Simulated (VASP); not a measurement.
# In3Cu (Pm-3m) in VASP: single point with PBEsol

Aim: the single point of In3Cu with PBEsol.

Program: VASP 6.6.1. These are calculated values, not measurements. Logs are shortened: lines on timing, memory, paths and dates and some standing lists are left out, and cuts for length are marked.

### 1 The cell of the first run

The structure is cubic, space group Pm-3m (No. 221). Conventional cell: a = 4.443 Å, b = 4.443 Å, c = 4.443 Å, α = 90.00°, β = 90.00°, γ = 90.00°. Within 4.1 Å of Cu (site symmetry m-3m) lie 12 In at 3.14 Å. In (site symmetry 4/mmm) has 4 Cu at 3.14 Å and 8 In at 3.14 Å within 4.1 Å.

### 2 Single point, PBEsol

Input file INCAR:

```
SYSTEM = In3Cu
PREC     = Accurate       ! precision mode
ENCUT    = 600            ! plane-wave cutoff, eV
EDIFF    = 1E-6           ! SCF threshold, eV
ISMEAR   = 0              ! smearing method
SIGMA    = 0.1            ! smearing width, eV
LREAL    = .False.        ! projectors in reciprocal space
LASPH    = .True.         ! aspherical terms in the spheres
NELM     = 120            ! most SCF steps
ALGO     = Normal         ! electronic algorithm
ISIF     = 2              ! what is computed and relaxed
LWAVE    = .False.        ! write WAVECAR
LCHARG   = .False.        ! write CHGCAR
GGA      = PS             ! functional
NBANDS   = 33             ! bands
GGA_COMPAT= .False.
```

Input file KPOINTS:

```
Automatic mesh
0
Gamma
  4 4 4
  0 0 0
```

Input file POSCAR:

```
In3Cu
1.0
    4.4427343848      0.0000000000      0.0000000000
    0.0000000000      4.4427343848      0.0000000000
    0.0000000000      0.0000000000      4.4427343848
Cu In
1 3
Direct
    0.0000000000      0.0000000000      0.0000000000
    0.0000000000      0.5000000000      0.5000000000
    0.5000000000      0.0000000000      0.5000000000
    0.5000000000      0.5000000000      0.0000000000
```

Potentials or basis: VASP PAW PBE potentials, release 64 (Cu, In_d).

Command:

```sh
> cat potpaw_PBE.64/Cu/POTCAR potpaw_PBE.64/In_d/POTCAR > POTCAR
> mpirun -np 1 vasp_std > vasp.out
```

OUTCAR:

```text
SYSTEM = In3Cu
   PREC = Accurate
   ENCUT = 600
   EDIFF = 1E-6
   ISMEAR = 0
   LREAL = .False.
   LASPH = .True.
   NELM = 120
   ISIF = 2
   GGA = PS

 ion  position               nearest neighbor table
   1  0.000  0.000  0.000-   2 3.14   3 3.14   4 3.14   2 3.14   3 3.14   2 3.14   4 3.14   2 3.14
                             3 3.14   4 3.14   3 3.14   4 3.14
   2  0.000  0.500  0.500-   1 3.14   3 3.14   4 3.14   1 3.14   4 3.14   1 3.14   3 3.14   1 3.14
                             3 3.14   4 3.14   4 3.14   3 3.14
   3  0.500  0.000  0.500-   1 3.14   2 3.14   4 3.14   1 3.14   4 3.14   2 3.14   4 3.14   4 3.14
                             1 3.14   2 3.14   1 3.14   2 3.14
   4  0.500  0.500  0.000-   1 3.14   2 3.14   3 3.14   2 3.14   3 3.14   1 3.14   3 3.14   3 3.14
                             1 3.14   2 3.14   2 3.14   1 3.14

  LATTYP: Found a simple cubic cell.
 ALAT       =     4.4427343848

  Lattice vectors:

 A1 = (   4.4427343848,   0.0000000000,   0.0000000000)
 A2 = (   0.0000000000,   4.4427343848,   0.0000000000)
 A3 = (   0.0000000000,   0.0000000000,   4.4427343848)

Analysis of symmetry for initial positions (statically):
=====================================================================
 Subroutine PRICEL returns:
 Original cell was already a primitive cell.

 Routine SETGRP: Setting up the symmetry group for a
 simple cubic supercell.

 Subroutine GETGRP returns: Found 48 space group operations
 (whereof 48 operations were pure point group operations)
 out of a pool of 48 trial point group operations.

The static configuration has the point symmetry O_h .

Analysis of symmetry for dynamics (positions and initial velocities):
=====================================================================
 Subroutine PRICEL returns:
 Original cell was already a primitive cell.

 Routine SETGRP: Setting up the symmetry group for a
 simple cubic supercell.

 Subroutine GETGRP returns: Found 48 space group operations
 (whereof 48 operations were pure point group operations)
 out of a pool of 48 trial point group operations.

The dynamic configuration has the point symmetry O_h .

 Subroutine INISYM returns: Found 48 space group operations
 (whereof 48 operations are pure point group operations),
 and found     1 'primitive' translations

----------------------------------------------------------------------------------------

                                     Primitive cell

  volume of cell :      87.6902

  direct lattice vectors                    reciprocal lattice vectors
     4.442734385  0.000000000  0.000000000     0.225086605  0.000000000  0.000000000
     0.000000000  4.442734385  0.000000000     0.000000000  0.225086605  0.000000000
     0.000000000  0.000000000  4.442734385     0.000000000  0.000000000  0.225086605

  length of vectors
     4.442734385  4.442734385  4.442734385     0.225086605  0.225086605  0.225086605

  position of ions in fractional coordinates (direct lattice)
     0.000000000  0.000000000  0.000000000
     0.000000000  0.500000000  0.500000000
     0.500000000  0.000000000  0.500000000
     0.500000000  0.500000000  0.000000000

  ion indices of the primitive-cell ions
   primitive index   ion index
                 1           1
                 2           2
                 3           3
                 4           4

----------------------------------------------------------------------------------------

 KPOINTS: Automatic mesh

Automatic generation of k-mesh.
 Grid dimensions read from file:
 generate k-points for:    4    4    4

 Generating k-lattice:

  Cartesian coordinates                     Fractional coordinates (reciprocal lattice)
     0.056271651  0.000000000  0.000000000     0.250000000  0.000000000  0.000000000
     0.000000000  0.056271651  0.000000000     0.000000000  0.250000000  0.000000000
     0.000000000  0.000000000  0.056271651     0.000000000  0.000000000  0.250000000

  Length of vectors
     0.056271651  0.056271651  0.056271651

  Shift w.r.t. Gamma in fractional coordinates (k-lattice)
     0.000000000  0.000000000  0.000000000

 Subroutine IBZKPT returns following result:
 ===========================================

 Found     10 irreducible k-points:

 Following reciprocal coordinates:
            Coordinates               Weight
  0.000000  0.000000  0.000000      1.000000
  0.250000  0.000000  0.000000      6.000000
  0.500000  0.000000  0.000000      3.000000
  0.250000  0.250000  0.000000     12.000000
  0.500000  0.250000  0.000000     12.000000
  0.500000  0.500000  0.000000      3.000000
  0.250000  0.250000  0.250000      8.000000
  0.500000  0.250000  0.250000     12.000000
  0.500000  0.500000  0.250000      6.000000
  0.500000  0.500000  0.500000      1.000000
   k-points           NKPTS =     10   k-points in BZ     NKDIM =     10   number of bands    NBANDS=     33
   number of dos      NEDOS =    301   number of ions     NIONS =      4
   total plane-waves  NPLWV =  46656
   dimension x,y,z NGX =    36 NGY =   36 NGZ =   36
   dimension x,y,z NGXF=    72 NGYF=   72 NGZF=   72
   ions per type =               1   3
   NGX,Y,Z   is equivalent  to a cutoff of  13.47, 13.47, 13.47 a.u.
   NGXF,Y,Z  is equivalent  to a cutoff of  26.94, 26.94, 26.94 a.u.
 SYSTEM =  In3Cu
   PREC   = accura    normal or accurate (medium, high low for compatibility)
   ISTART =      0    job   : 0-new  1-cont  2-samecut
   ICHARG =      2    charge: 1-file 2-atom 10-const
   ISPIN  =      1    spin polarized calculation?
   LNONCOLLINEAR =      F non collinear calculations
   LSORBIT =      F    spin-orbit coupling
   LASPH  =      T    aspherical Exc in radial PAW
   ENCUT  =  600.0 eV  44.10 Ry    6.64 a.u.   8.87  8.87  8.87*2*pi/ulx,y,z
   NELM   =    120;   NELMIN=  2; NELMDL= -5     # of ELM steps
   EDIFF  = 0.1E-05   stopping-criterion for ELM
   LREAL  =      F    real-space projection
[... 7 lines left out ...]
   TEBEG  =    0.0;   TEEND  =   0.0 temperature during run
   PSTRESS=    0.0 pullay stress
   NELECT =      50.0000    total number of electrons
   NUPDOWN=      -1.0000    fix difference up-down
   EMIN   =  10.00;   EMAX   =-10.00  energy-range for DOS
   EFERMI =   0.00;   METHOD = LEGACY
   ISMEAR =     0;   SIGMA  =   0.10  broadening in eV -4-tet -1-fermi 0-gaus
   EFERMI_NEDOS =   21; number of points for ismear=-14 and -15
   IALGO  =     38    algorithm
   IMIX   =      4    mixing-type and parameters
     AMIX     =   0.40;   BMIX     =  1.00
     AMIX_MAG =   1.60;   BMIX_MAG =  1.00
  volume/ion in A,a.u.               =      21.92       147.94
  Fermi-wavevector in a.u.,A,eV,Ry     =   1.357525  2.565350 25.073822  1.842874
  Thomas-Fermi vector in A             =   2.484436
   LORBIT       =      0    0 simple, 1 ext, 2 COOP (PROOUT), +10 PAW based schemes
   GGA     = PS    functional components
   LHFCALC =     F    Hartree Fock is set to
   AEXX    =    0.0000 exact exchange contribution
   IVDW    =     0    specifies the selected vdW correction
   LEPSILON=     F    determine dielectric tensor
   LRPA    =     F    only Hartree local field effects (RPA)
 non-spin polarized calculation
 Gauss-broadening in eV      SIGMA  =   0.10
  energy-cutoff  :      600.00
  volume of cell :       87.69
 maximum number of plane-waves:      2968
 NGX is ok and might be reduce to    36
   NGX = 17   NGY = 17   NGZ = 17

 number of electron      50.0000019 magnetization

 Free energy of the ion-electron system (eV)
  ---------------------------------------------------
  ext. energy  EPLUGINS =         0.00000000
  ---------------------------------------------------
  free energy    TOTEN  =       -12.55164974 eV

  energy without entropy =      -12.54748818  energy(sigma->0) =      -12.54956896

 E-fermi :   8.0158     XC(G=0): -10.9091

 val. band max:        7.3349328707   @ k =   0.5000   0.5000   0.2500
 cond. band min:       8.0968559855   @ k =   0.2500   0.0000   0.0000
 fundamental gap:      0.7619231148
 Fermi energy:         8.0158402284

 k-point     1 :       0.0000    0.0000    0.0000
  band No.  band energies     occupation
      1      -7.1920      2.00000
      2      -7.1634      2.00000
      3      -7.1634      2.00000
      4      -7.1634      2.00000
      5      -6.9149      2.00000
      6      -6.9149      2.00000
[... 25 lines left out ...]
     32      13.4233      0.00000
     33      13.4233      0.00000

 k-point     2 :       0.2500    0.0000    0.0000
  band No.  band energies     occupation
      1      -7.1462      2.00000
      2      -7.1111      2.00000
      3      -7.0656      2.00000
      4      -7.0656      2.00000
      5      -6.8988      2.00000
      6      -6.8464      2.00000
[... 25 lines left out ...]
     32      13.8200      0.00000
     33      13.8200      0.00000

 k-point     3 :       0.5000    0.0000    0.0000
  band No.  band energies     occupation
      1      -7.1277      2.00000
      2      -6.9976      2.00000
      3      -6.8684      2.00000
      4      -6.8474      2.00000
      5      -6.8474      2.00000
      6      -6.7801      2.00000
[... 25 lines left out ...]
     32      15.2507      0.00000
     33      16.2288      0.00000

 k-point     4 :       0.2500    0.2500    0.0000
  band No.  band energies     occupation
      1      -7.0807      2.00000
      2      -7.0720      2.00000
      3      -7.0200      2.00000
      4      -6.9896      2.00000
      5      -6.8652      2.00000
      6      -6.7965      2.00000
[... 169 lines left out ...]
     32      14.3770      0.00000
     33      16.2965      0.00000

 k-point     9 :       0.5000    0.5000    0.2500
  band No.  band energies     occupation
      1      -6.9879      2.00000
      2      -6.9879      2.00000
      3      -6.9822      2.00000
      4      -6.9208      2.00000
      5      -6.8864      2.00000
      6      -6.8864      2.00000
[... 25 lines left out ...]
     32      15.9233      0.00000
     33      17.3915      0.00000

 k-point    10 :       0.5000    0.5000    0.5000
  band No.  band energies     occupation
      1      -7.0308      2.00000
      2      -7.0308      2.00000
      3      -7.0308      2.00000
      4      -6.9770      2.00000
      5      -6.9115      2.00000
      6      -6.9115      2.00000
[... 25 lines left out ...]
     32      18.3212      0.00000
     33      18.3213      0.00000

------------------------ aborting loop because EDIFF is reached ----------------------------------------

  FORCE on cell =-STRESS in cart. coord.  units (eV):
  Direction    XX          YY          ZZ          XY          YZ          ZX
  --------------------------------------------------------------------------------------
  -------------------------------------------------------------------------------------
  Total       -0.5816105     -0.5816105     -0.5816105      0.0000000      0.0000000      0.0000000
  in kB      -10.6265372    -10.6265372    -10.6265372      0.0000000      0.0000000      0.0000000
  external PRESSURE =     -10.6265372 kB  Pullay stress =       0.0000000 kB

 VOLUME and BASIS-vectors are now :
 -----------------------------------------------------------------------------
  energy-cutoff  :      600.00
  volume of cell :       87.69
      direct lattice vectors                 reciprocal lattice vectors
     4.442734385  0.000000000  0.000000000     0.225086605  0.000000000  0.000000000
     0.000000000  4.442734385  0.000000000     0.000000000  0.225086605  0.000000000
     0.000000000  0.000000000  4.442734385     0.000000000  0.000000000  0.225086605

 POSITION                                       TOTAL-FORCE (eV/Angst)
 -----------------------------------------------------------------------------------
      0.00000      0.00000      0.00000         0.000000      0.000000      0.000000
      0.00000      2.22137      2.22137         0.000000      0.000000      0.000000
      2.22137      0.00000      2.22137         0.000000      0.000000      0.000000
      2.22137      2.22137      0.00000         0.000000      0.000000      0.000000
 -----------------------------------------------------------------------------------
    total drift:                                0.000000      0.000000      0.000000

  FREE ENERGIE OF THE ION-ELECTRON SYSTEM (eV)
  ---------------------------------------------------
  free  energy   TOTEN  =       -12.5516497377 eV

  energy  without entropy=      -12.5474881777  energy(sigma->0) =      -12.54956896
```

Wall time 26 s (1 thread of Intel Xeon (Emerald Rapids), shared host); peak memory 0.21 GiB.

What came out:

| Quantity | Value |
| --- | --- |
| Free energy | -12.5516 eV |
| Pressure | -1.1 GPa |
| Band gap on the k mesh | zero (bands 25 and 26 overlap by 4.24 eV) |

Levels at points of the mesh, in eV from the Fermi level:
```tsv
k point	band 23	band 24	band 25	band 26	band 27	band 28
(0.00, 0.00, 0.00)	-2.21	-2.21	-0.95	-0.95	0.27	4.86
(0.50, 0.00, 0.00)	-0.88	0.16	0.16	0.76	0.81	0.81
(0.50, 0.50, 0.00)	-2.69	-2.58	2.03	2.03	2.67	2.67
(0.50, 0.50, 0.50)	-2.76	-2.76	-2.21	-2.21	-2.21	-1.52
```

Caveat: the PAW data sets were made with another functional, which shifts forces and pressure a little; spin-orbit coupling is left out, which moves the levels of the heavy elements.

The gap in the log of VASP goes by the Fermi energy; the results here count the filled bands.